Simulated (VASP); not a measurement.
VASP ran on this input.

### KPOINTS
```
Automatic mesh
0
Gamma
6 6 6
0 0 0
```

**INCAR**
```
SYSTEM = BaTe
PREC = Accurate; ENCUT = 480; LREAL = .False.
LASPH = .True.
EDIFF = 1E-7; NELM = 100; ALGO = Normal
LMAXMIX = 4
ISMEAR = 0; SIGMA = 0.05
GGA = PE
IBRION = 2; NSW = 30; ISIF = 2
EDIFFG = -0.01
LWAVE = .False.; LCHARG = .False.
```

POSCAR:
```
BaTe
1
    0.0000000000     3.4023006804     3.4023006804
    3.5440632088     0.0000000000     3.4023006804
    3.5440632088     3.4023006804     0.0000000000
Ba Te
1 1
Direct
  0.0000000000   0.0000000000   0.0000000000
  0.5000000000   0.5000000000   0.5000000000
```

POTCAR, in this order: Ba_sv Te (PBE.64 set). Program: vasp_std.

**Question.** Write an equivalent input for the unnamed code.

**Answer.** One equivalent input (not run):
Unnamed-code input:
```yaml
crystal:
  lattice:
    - [0.0000000, 3.4023007, 3.4023007]
    - [3.5440632, 0.0000000, 3.4023007]
    - [3.5440632, 3.4023007, 0.0000000]
  atoms:
    - { symbol: Ba, position: [0.0000000, 0.0000000, 0.0000000] }
    - { symbol: Te, position: [0.5000000, 0.5000000, 0.5000000] }
kpoints:
  mp_grid: { grid: [6, 6, 6] }
hamiltonian:
  xc: pbe
  pseudopotentials: { kind: paw }
scf:
  occupations: { method: gaussian, width: 0.05 }
  max_iter: 100
relax:
  max_steps: 30
  f_tol: 0.01
output: { forces: true, stress: true, eigenvalues: true }
```
The two are equivalent in intent, not identical: each code has its own PAW files, so the cut-off isn't converted (ENCUT is set for VASP's; basis.ecutwfc is left out, and the unnamed code then takes the one that its files recommend); the unnamed code stops its SCF on the density residual and VASP on the energy change (EDIFF).

The compound is BaTe in the rock salt structure. This cell was strained or had an atom moved on purpose.
